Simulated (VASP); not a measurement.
# A single sheet of SrBr2 in VASP, part 2 of 3

Wanted: how a single sheet of SrBr2 relaxes, and what it costs to take an electron out.

VASP 6.6.1; r2SCAN; plane waves and PAW (Br, Sr_sv).

So far. Step 2 (Relaxing the slab): The run ended after 13 ionic steps, 0.155 eV below its first step, once the forces on the free atoms met EDIFFG = -0.03.

## Step 3: Vacuum level and density of states

A static run writes the electrostatic potential without exchange and correlation (LVHAR), which is flat in the vacuum and gives the level to count from. The dipole correction cancels the field that unlike faces would set up across the vacuum.

The input, INCAR:

```
SYSTEM = SrBr2
PREC = Normal
ENCUT = 300
EDIFF = 1E-06
NELM = 120
ISMEAR = 0
SIGMA = 0.05
LREAL = .FALSE.
ALGO = Normal
METAGGA = R2SCAN
LASPH = .TRUE.
NBANDS = 40
LORBIT = 11
LWAVE = .FALSE.
LCHARG = .TRUE.
IDIPOL = 3
LDIPOL = .TRUE.
DIPOL = 0.5 0.5 0.5
LVHAR = .TRUE.
LVACPOTAV = .TRUE.
LELF = .TRUE.
NEDOS = 1500
```

The input, POSCAR:

```
SrBr2
1.0
    4.3000000000      0.0000000000      0.0000000000
    0.0000000000      9.2000000000      0.0000000000
    0.0000000000      0.0000000000     18.3574800000
Br Sr
4 2
Direct
    0.7500000000      0.6013646320      0.5834060880
    0.7500000000      0.1749968150      0.5814295537
    0.2500000000      0.6749968150      0.4185704463
    0.2500000000      0.1013646320      0.4165939120
    0.2500000000      0.3896385530      0.5260232363
    0.7500000000      0.8896385530      0.4739767637
```

The input, KPOINTS:

```
Automatic mesh
0
Gamma
6 3 1
0 0 0
```

The input, KPOINTS_OPT:

```
Line mode
14
Line-mode
Reciprocal
  0.00000000   0.00000000   0.00000000 GAMMA
  0.50000000   0.00000000   0.00000000 X

  0.50000000   0.00000000   0.00000000 X
  0.50000000   0.50000000   0.00000000 S

  0.50000000   0.50000000   0.00000000 S
  0.00000000   0.50000000   0.00000000 Y

  0.00000000   0.50000000   0.00000000 Y
  0.00000000   0.00000000   0.00000000 GAMMA

  0.00000000   0.00000000   0.00000000 GAMMA
  0.50000000   0.50000000   0.00000000 S
```

Potentials, in the order of the species: Br and Sr_sv (PBE family, release 64).

Command:

```console
$ mpirun -np 2 vasp_std
```

Output:

```text
[banner, memory and clock lines left out]
running    2 mpi-ranks, on    1 nodes
 distrk:  each k-point on    2 cores,    1 groups
 distr:  one band on    1 cores,    2 groups

 POSCAR found type information on POSCAR BrSr
 POSCAR found :  2 types and       6 ions
 [... a notice as in an earlier step ...]

 LDA part: xc-table for (None), standard interpolation
 POSCAR, INCAR and KPOINTS ok, starting setup
 FFT: planning ... GRIDC
 FFT: planning ... GRID_SOFT
 FFT: planning ... GRID
 WAVECAR not read
 entering main loop
       N       E                     dE             d eps       ncg     rms          rms(c)
DAV:   1     0.193174458909E+03    0.19317E+03   -0.14335E+04   800   0.571E+02
DAV:   2    -0.674078067822E+02   -0.26058E+03   -0.25150E+03   888   0.164E+02
DAV:   3    -0.107736280959E+03   -0.40328E+02   -0.40043E+02   976   0.564E+01
DAV:   4    -0.109269848993E+03   -0.15336E+01   -0.15123E+01  1024   0.119E+01
DAV:   5    -0.109316062881E+03   -0.46214E-01   -0.46169E-01   920   0.152E+00    0.151E+01
DAV:   6    -0.966294797596E+02    0.12687E+02   -0.38455E+00  1064   0.736E+00    0.880E+00
DAV:   7    -0.965314353644E+02    0.98044E-01   -0.13247E+00   856   0.411E+00    0.333E+00
DAV:   8    -0.965981080773E+02   -0.66673E-01   -0.14133E-01   840   0.152E+00    0.955E-01
DAV:   9    -0.965997073961E+02   -0.15993E-02   -0.33907E-02   824   0.608E-01    0.371E-01
DAV:  10    -0.966083913089E+02   -0.86839E-02   -0.52555E-03   888   0.279E-01    0.144E-01
DAV:  11    -0.966121001254E+02   -0.37088E-02   -0.76051E-04   904   0.104E-01    0.938E-02
DAV:  12    -0.966145493421E+02   -0.24492E-02   -0.11349E-03   832   0.119E-01    0.357E-02
DAV:  13    -0.966157836681E+02   -0.12343E-02   -0.49342E-04   800   0.635E-02    0.194E-02
DAV:  14    -0.966161283764E+02   -0.34471E-03   -0.33351E-05   936   0.220E-02    0.979E-03
DAV:  15    -0.966164490791E+02   -0.32070E-03   -0.49138E-05   792   0.251E-02    0.679E-03
DAV:  16    -0.966164904100E+02   -0.41331E-04   -0.18536E-05   856   0.170E-02    0.506E-03
DAV:  17    -0.966164878451E+02    0.25649E-05   -0.15427E-06   688   0.732E-03    0.315E-03
DAV:  18    -0.966165723561E+02   -0.84511E-04   -0.98127E-06   760   0.135E-02    0.127E-03
DAV:  19    -0.966166024071E+02   -0.30051E-04   -0.23535E-06   768   0.814E-03    0.116E-03
DAV:  20    -0.966166280108E+02   -0.25604E-04   -0.24685E-06   752   0.848E-03    0.557E-04
DAV:  21    -0.966166393464E+02   -0.11336E-04   -0.76434E-07   712   0.504E-03    0.280E-04
DAV:  22    -0.966166430176E+02   -0.36712E-05   -0.54034E-07   576   0.447E-03    0.231E-04
DAV:  23    -0.966166428389E+02    0.17871E-06   -0.26525E-07   544   0.317E-03
|                                                                             |
|           W    W    AA    RRRRR   N    N  II  N    N   GGGG   !!!           |
|           W    W   A  A   R    R  NN   N  II  NN   N  G    G  !!!           |
|           W    W  A    A  R    R  N N  N  II  N N  N  G       !!!           |
|           W WW W  AAAAAA  RRRRR   N  N N  II  N  N N  G  GGG   !            |
|           WW  WW  A    A  R   R   N   NN  II  N   NN  G    G                |
|           W    W  A    A  R    R  N    N  II  N    N   GGGG   !!!           |
|                                                                             |
|     Did not find any points to average over, which means that no vacuum     |
|     field-free region was found. Please increase the size of  your cell     |
|     in the dimension of the dipole correction to obtain accurate            |
|     workfunction values.                                                    |
|                                                                             |

   1 F= -.96616643E+02 E0= -.96616643E+02  d E =-.304238E-12
 Start KPOINTS_OPT (optional k-point list driver)
k-point batch [1-8\70]
       N       E                     dE             ncg
DAV:   1    -0.309521089063E+04   -0.47109E+04      752
DAV:   2    -0.537937356825E+04   -0.22842E+04      928
DAV:   3    -0.573579578124E+04   -0.35642E+03      960
DAV:   4    -0.574629880709E+04   -0.10503E+02      992
DAV:   5    -0.574664187025E+04   -0.34306E+00      984
DAV:   6    -0.574664450976E+04   -0.26395E-02      936
DAV:   7    -0.574664456378E+04   -0.54022E-04      968
DAV:   8    -0.574664456502E+04   -0.12411E-05      768
DAV:   9    -0.574664456511E+04   -0.83663E-07      664
[...]
k-point batch [65-70\70]
       N       E                     dE             ncg
DAV:   1    -0.125498151789E+04   -0.77381E+04      576
DAV:   2    -0.292153066263E+04   -0.16665E+04      688
DAV:   3    -0.317910914791E+04   -0.25758E+03      744
DAV:   4    -0.318651659803E+04   -0.74075E+01      728
DAV:   5    -0.318679233452E+04   -0.27574E+00      760
DAV:   6    -0.318679520851E+04   -0.28740E-02      680
DAV:   7    -0.318679527683E+04   -0.68323E-04      752
DAV:   8    -0.318679527806E+04   -0.12331E-05      584
DAV:   9    -0.318679527812E+04   -0.55594E-07      520
```

The job ended after 5.5 min (2 MPI ranks of Intel Xeon 6975P-C (Granite Rapids), shared host; peak memory 0.45 GiB).

Parts of OUTCAR (step 3):

```text
 Found      8 irreducible k-points:

   k-points           NKPTS =      8   k-points in BZ     NKDIM =      8   number of bands    NBANDS=     40

   NELECT =      48.0000    total number of electrons

 E-fermi :  -5.0737

 k-point     1 :       0.0000    0.0000    0.0000
  band No.  band energies     occupation
    ...
     20      -5.9499      2.00000
     21      -5.6659      2.00000
     22      -5.6326      2.00000
     23      -5.6320      2.00000
     24      -5.3404      2.00000
     25      -0.7814      0.00000
     26       0.1886      0.00000
     27       0.4623      0.00000
     28       0.8008      0.00000
     29       1.1496      0.00000
    ...

 k-point     2 :       0.1667    0.0000    0.0000
  band No.  band energies     occupation
    ...
     20      -5.9756      2.00000
     21      -5.8326      2.00000
     22      -5.8008      2.00000
     23      -5.5347      2.00000
     24      -5.3138      2.00000
     25      -0.4472      0.00000
     26       0.1260      0.00000
     27       0.6984      0.00000
     28       0.7163      0.00000
     29       1.3077      0.00000
    ...

  Total        1.1651753     -6.4214265     -0.1107198      0.0000000      0.0000000      0.0000000
  in kB        2.5705881    -14.1668322     -0.2442681      0.0000000      0.0000000      0.0000000
  external PRESSURE =      -3.9468374 kB  Pullay stress =       0.0000000 kB

 POSITION                                       TOTAL-FORCE (eV/Angst)
 -----------------------------------------------------------------------------------
      3.22500      5.53255     10.70987        -0.000000      0.005958     -0.022320
      3.22500      1.60997     10.67358         0.000000      0.000541      0.009652
      1.07500      6.20997      7.68390         0.000000      0.000541     -0.009652
      1.07500      0.93255      7.64761        -0.000000      0.005958      0.022320
      1.07500      3.58467      9.65646        -0.000000     -0.006500      0.004692
      3.22500      8.18467      8.70102        -0.000000     -0.006500     -0.004692
 -----------------------------------------------------------------------------------
    total drift:                                0.000000     -0.008356     -0.000012

  FREE ENERGIE OF THE ION-ELECTRON SYSTEM (eV)
  ---------------------------------------------------
  free  energy   TOTEN  =       -96.6166428389 eV

  energy  without entropy=      -96.6166428389  energy(sigma->0) =      -96.61664284

 vacuum level on the upper side and lower side of the slab         1.959         1.959

[... 9 parts as in an earlier step ...]

[... 6 further parts left out ...]
```

This step gave:

```yaml
electronic_cycles: 23
fermi_energy: -5.074 eV
least_gap_on_mesh_and_path: 4.532 eV
least_direct_gap_on_mesh_and_path: 4.559 eV
vacuum_levels: 1.959, 1.959 eV
ionisation_potentials_of_the_upper_and_lower_face: 7.273, 7.273 eV
electron_affinities_of_the_upper_and_lower_face: 2.741, 2.741 eV
```

Electronic bands along the path, in eV, zero at the valence-band top; v1 is the highest filled band, c1 the lowest empty one:

```
          point     v4     v3     v2     v1    c1    c2    c3    c4
              Γ  -0.35  -0.32  -0.32  -0.03  4.53  5.50  5.78  6.11
0.54 of the way  -0.66  -0.58  -0.21  -0.04  5.24  5.32  6.13  6.24
              X  -0.40  -0.40  -0.38  -0.38  5.40  5.40  6.25  6.25
0.46 of the way  -0.43  -0.43  -0.32  -0.32  5.48  5.48  6.24  6.24
              S  -0.44  -0.44  -0.28  -0.28  5.60  5.60  6.22  6.22
0.54 of the way  -0.56  -0.56  -0.09  -0.09  5.38  5.38  6.30  6.30
              Y  -0.32  -0.32  -0.17  -0.17  5.29  5.29  6.01  6.01
0.46 of the way  -0.34  -0.32  -0.27  -0.07  4.82  5.50  5.83  6.15
              Γ  -0.35  -0.32  -0.32  -0.03  4.53  5.50  5.78  6.11
0.46 of the way  -0.60  -0.54  -0.17  -0.03  5.24  5.34  6.16  6.25
              S  -0.44  -0.44  -0.28  -0.28  5.60  5.60  6.22  6.22
```

Of the projections kept (Br, Sr), the largest for each band there; the rest of the weight can lie on other orbitals:

```
point       v4       v3       v2       v1       c1       c2       c3       c4
    Γ  Br 0.97  Br 0.98  Br 0.97  Br 1.00  Sr 0.69  Sr 0.76  Sr 0.83  Sr 0.82
    X  Br 0.98  Br 0.98  Br 0.98  Br 0.98  Sr 0.86  Sr 0.86  Sr 0.93  Sr 0.93
    S  Br 0.98  Br 0.98  Br 0.99  Br 0.99  Sr 0.84  Sr 0.84  Sr 0.91  Sr 0.91
    Y  Br 0.97  Br 0.97  Br 0.99  Br 0.99  Sr 0.68  Sr 0.68  Sr 0.73  Sr 0.73
    Γ  Br 0.97  Br 0.98  Br 0.97  Br 1.00  Sr 0.69  Sr 0.76  Sr 0.83  Sr 0.82
    S  Br 0.98  Br 0.98  Br 0.99  Br 0.99  Sr 0.84  Sr 0.84  Sr 0.91  Sr 0.91
```

The density of states has structure finer than the step of the table below, so its rows give means over 1 eV, whole bins alone (the curve runs from -12.0 to 11.3 eV). Peaks (eV: height): total -1.5: 25.5, -0.8: 19.5, 7.2: 20.3, 8.0: 16.6; Br s 6.1: 0.140, 6.7: 0.137, 7.2: 0.514, 8.0: 0.118; Br p -1.5: 13.0, -0.8: 11.3, -0.5: 9.05, -0.1: 7.98; Sr s 8.0: 0.381, 8.3: 0.401, 8.6: 0.416, 9.0: 0.315; Sr p -1.4: 0.299, -0.8: 0.162, 5.5: 0.165, 8.3: 0.101.

Means over bins of 0.097 eV. Table of density of states by energy, zero at the valence-band top; means over each step; values in states/eV/cell:

```
energy (eV)   total     Br s    Br p     Sr s    Sr p     Sr d
         -3       0        0       0        0       0        0
         -2    4.95   0.0130    2.44   0.0512  0.0271   0.0520
         -1    13.0   0.0199    7.17   0.0170   0.116    0.169
          0    6.08  0.00133    3.69  0.00122  0.0168   0.0518
          1       0        0       0        0       0        0
          2       0        0       0        0       0        0
          3       0        0       0        0       0        0
          4  0.0364  0.00151  4.8e-4  0.00203  2.1e-4  0.00300
          5    2.78   0.0285   0.120   0.0607  0.0294    0.569
          6    5.57   0.0562   0.142   0.0631  0.0429     1.67
          7    9.86    0.216   0.285   0.0457  0.0610     3.49
          8    10.3   0.0655   0.516    0.188  0.0495     2.74
          9    3.48   0.0183   0.202    0.114  0.0368    0.444
         10       0        0       0        0       0        0
```

Zero at the Fermi level. Table of planar average of the electrostatic potential by height:

height (Å), planar average of the electrostatic potential (eV) and a bar from the least value:
```
      0.0       7.03 ##############################
      0.5       7.03 ##############################
      1.0       7.03 ##############################
      1.5       7.03 ##############################
      2.0       7.03 ##############################
      2.5       7.03 ##############################
      3.0       7.03 ##############################
      3.5       7.03 ##############################
      4.0       7.03 ##############################
      4.5       7.03 ##############################
      5.0       7.03 ##############################
      5.5       7.00 ##############################
      6.0       6.86 #############################
      6.5       6.21 ###########################
      7.0       2.96 #################
      7.5      -1.61 ###
      8.0      -2.56 
      8.5       0.16 #########
      9.0       0.39 #########
      9.5       0.42 #########
     10.0      -0.63 ######
     10.5      -2.64 
     11.0      -0.77 ######
     11.5       4.48 ######################
     12.0       6.51 ############################
     12.5       6.93 ##############################
     13.0       7.01 ##############################
     13.5       7.03 ##############################
     14.0       7.03 ##############################
     14.5       7.03 ##############################
     15.0       7.03 ##############################
     15.5       7.03 ##############################
     16.0       7.03 ##############################
     16.5       7.03 ##############################
     17.0       7.03 ##############################
     17.5       7.03 ##############################
     18.0       7.03 ##############################
```

Density of states in the PAW spheres, an atom over height of the layer and energy from the Fermi level.

Ten even steps from '0' (0.00 states/eV) to '9' (2.05 states/eV), each cell a mean:
```
00000
00000
87008
99009
76007
99009
67006
00000
00000
00000
00000
00000
00000
00000
00000
00000
00000
00000
00000
00000
00000
00000
```
Columns: height of the layer (Å) from 7.6 to 10.7 (not evenly spaced); rows upwards: energy from the Fermi level (eV) from -7.9 to 0.5.

Electrostatic potential energy in the cb plane at fractional x = 0.250, with atoms of Br and Sr within 0.2 Å of it. With pseudopotentials it is smooth inside the atoms' cores, unlike the true potential.

Ten even steps from '0' (-27 eV) to '9' (2 eV), each cell a mean:
```
99999999999999999888899999999999999999999999
99999999999999999999888899999999999999999999
99999999999999999999888899999999999999999999
99999999999999999998888899999999999999999999
99999999999999999756899999999999999999999999
99999999999999997100589999999999999999999999
99999999999999994000189999999999999999999999
99999999999999994000289999999999999999999999
99999999999999997201689999999999999999999999
99999999999999999877888888999999999999999999
99999999999999999998876567899999999999999999
99999999999999999998742235789999999999999999
99999999999999999988630013689999999999999999
99999999999999999988520003689999999999999999
99999999999999999998641124789999999999999999
99999999999999999998764456899999999999999999
99999999999999999888887778999999999999999999
99999999999999998534788889999999999999999999
99999999999999995000489999999999999999999999
99999999999999983000289999999999999999999999
99999999999999995000389999999999999999999999
99999999999999998423799999999999999999999999
```
Columns run along c (18.4 Å; values clipped at the 3rd and 97th percentile), rows up along b (9.2 Å). Atoms in or near the plane, at fractional coordinates: Br at (0.42, 0.67), Br at (0.42, 0.10), Sr at (0.53, 0.39).

ELF in the cb plane at fractional x = 0.250, with atoms of Br and Sr within 0.2 Å of it. It is the smooth field of the valence electrons, not physical close to the nuclei.

Ten even steps from '0' (0.00) to '9' (0.89), each cell a mean:
```
00000000000000146777752000000000000000000000
00000000000000001222110000000000000000000000
00000000000000000011100000000000000000000000
00000000000000024566531000000000000000000000
00000000010001368999874000000000000000000000
00000000000112589999985000000000000000000000
00000000000013689967984000000000000000000000
00000000000113689978984000000000000000000000
00000000000112579999972000000000000000000000
00000000000001357999730000000000000000000000
00000000000000135776213530000000000000000000
00000000000000001320169996100000000000000000
00000000000000000000398788300000000000000000
00000000000000000000497689400000000000000000
00000000000000001110279897100000000000000000
00000000000000124563126762000000000000000000
00000000000001257898610000000000000000000000
00000000000002479999961000000000000000000000
00000000000013689989983000000000000000000000
00000000000013699857984000000000000000000000
00000000000013689988984000000000000000000000
00000000000002479999984000000000000000000000
```
Columns run along c (18.4 Å), rows up along b (9.2 Å). Atoms in or near the plane, at fractional coordinates: Br at (0.42, 0.67), Br at (0.42, 0.10), Sr at (0.53, 0.39).

Valence density in the cb plane at fractional x = 0.250, with atoms of Br and Sr within 0.2 Å of it. It is the smooth field of the valence electrons, not physical close to the nuclei.

Ten steps, logarithmic in the rise over the least value, from '0' (-0.1 e/Å³) to '9' (3.1 e/Å³), each cell a mean:
```
33333333333333344555443333333333333333333333
33333333333333333444433333333333333333333333
33333333333333333444433333333333333333333333
33333333333333334455443333333333333333333333
33333333333333345666544333333333333333333333
33333333333333346777754333333333333333333333
33333333333333457747754333333333333333333333
33333333333333457757754333333333333333333333
33333333333333346777654333333333333333333333
33333333333333344566544443333333333333333333
33333333333333334444445554333333333333333333
33333333333333333334468875433333333333333333
33333333333333333333579997433333333333333333
33333333333333333333589997433333333333333333
33333333333333333333478986433333333333333333
33333333333333333444456764333333333333333333
33333333333333334555444444333333333333333333
33333333333333345777644333333333333333333333
33333333333333456777754333333333333333333333
33333333333333457707754333333333333333333333
33333333333333457777754333333333333333333333
33333333333333345777644333333333333333333333
```
Columns run along c (18.4 Å), rows up along b (9.2 Å). Atoms in or near the plane, at fractional coordinates: Br at (0.42, 0.67), Br at (0.42, 0.10), Sr at (0.53, 0.39).

The density of states holds every band computed, so its fall toward the upper end of the range is no gap.

The map of layer states is cut here 0.5 eV above the Fermi level, so it leaves out the states above that.

The vacuum level lies 7.27 eV above the highest filled level at the upper face; both faces agree, as the slab has next to no dipole.

The program found no field-free point at its default tolerance, but its printed level agrees with the flat part of the planar average.

## Step 4: Derived quantities

This step: slab, r2SCAN; plane waves and PAW (VASP 6.6.1).

This step runs nothing: it gathers the runs above.

This step gave:

| Property | Result |
| --- | --- |
| ionisation potential at the upper face | 7.273 eV |

(Continued in part 3 of 3.)

[Lines on the potential files, build, host, timing and source positions are cut from VASP's logs without a mark.]

[Logs are printed without paths, hosts, clocks, repeated set-up lines and the standing remarks that a program may print on its own settings, such as how far it seeks lower states.]

[Hosts, paths, dates, database ids (printed as entryN), source tags and the programs' standing remarks are cut or masked in the printed files.]

[In band tables of VASP the shares of atoms and orbitals are scaled to a sum of 1 inside the atoms' spheres.]

[Runs that stopped without an error message from VASP are left out.]
